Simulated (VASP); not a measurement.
Set up this calculation in VASP 6.6.1, as the native input.

| Property | Result |
| --- | --- |
| Task | relaxation of cell and atoms |
| Functional | PBE |
| Potentials or basis | VASP PAW PBE potentials, release 64 (Zr_sv, Ta_pv, O) |
| Cutoff | 520 eV |
| k mesh | 3 × 3 × 3 |
| Occupations | gaussian, width 0.15 eV |
| Spin | no spin polarisation |
| Further INCAR settings | PREC = Normal; LREAL = Auto; ALGO = Fast; EDIFF = 0.0001; IBRION = 2; EDIFFG = -0.08; NSW = 24; ISIF = 3 |

The structure of ZrTaO4 lies in POSCAR:

```
ZrTaO4
1.0
    5.0600000000      0.0000000000      0.0000000000
    0.0000000000      5.1200000000      0.0000000000
   -0.8345798000      0.0000000000      5.1528513000
Zr Ta O
2 2 8
Direct
    0.2754000000      0.0395000000      0.9583000000
    0.7246000000      0.5395000000      0.0417000000
    0.7246000000      0.9605000000      0.5417000000
    0.2754000000      0.4605000000      0.4583000000
    0.0700000000      0.3317000000      0.0947000000
    0.9300000000      0.8317000000      0.9053000000
    0.5504000000      0.2569000000      0.7708000000
    0.4496000000      0.7569000000      0.2292000000
    0.9300000000      0.6683000000      0.4053000000
    0.0700000000      0.1683000000      0.5947000000
    0.5504000000      0.2431000000      0.2708000000
    0.4496000000      0.7431000000      0.7292000000
```

The cell was built by a generator and needn't be a form met in nature.

These files were run (other wordings do the same):

INCAR

```
PREC     = Normal         # precision mode
ENCUT    = 520            # plane-wave cutoff, eV
EDIFF    = 1E-4           # SCF threshold, eV
ISMEAR   = 0              # smearing method
SIGMA    = 0.15           # smearing width, eV
LREAL    = Auto         
LASPH    = True           # aspherical terms in the spheres
NELM     = 60             # most SCF steps
ALGO     = Fast           # electronic algorithm
ISIF     = 3              # what is computed and relaxed
LWAVE    = False          # write WAVECAR
LCHARG   = False          # write CHGCAR
GGA      = PE             # functional
IBRION   = 2              # ionic algorithm
NSW      = 24             # ionic steps
EDIFFG   = -0.08          # ionic threshold
```

KPOINTS

```
regular mesh
0
Gamma
  3 3 3
```

Potentials or basis: VASP PAW PBE potentials, release 64 (Zr_sv, Ta_pv, O).

Command:

```bash
$ cat potpaw_PBE.64/Zr_sv/POTCAR potpaw_PBE.64/Ta_pv/POTCAR potpaw_PBE.64/O/POTCAR > POTCAR
$ mpirun -np 1 vasp_std > vasp.out
```

It gave:

```yaml
Relaxed_volume: 11.53 Å³/atom
Relaxed_cell: a = 5.137 Å, b = 5.146 Å, c = 5.352 Å, α = 90.00°, β = 102.12°, γ = 90.00°
Space_group_after_relaxing_to_0.05_Å: P2_1 (No. 4)
Energy_gained_by_relaxing: 47.8 meV/atom
Ionic_steps: 10
Pressure_after_relaxing: -0.7 GPa
Largest_force_after_relaxing: 0.054 eV/Å
Band_gap_on_the_k_mesh: none (metal or under the smearing width)
```

Caveat: the k mesh is coarse (spacing up to 0.42 Å⁻¹), so the values aren't converged; the relaxation stopped at a loose force limit of 0.08 eV/Å, so its end isn't a converged minimum.

It took 7.2 min on 1 thread of Intel(R) Xeon(R) Platinum 8375C CPU @ 2.90GHz (Ice Lake), on a shared host, peak memory 0.2 GiB.
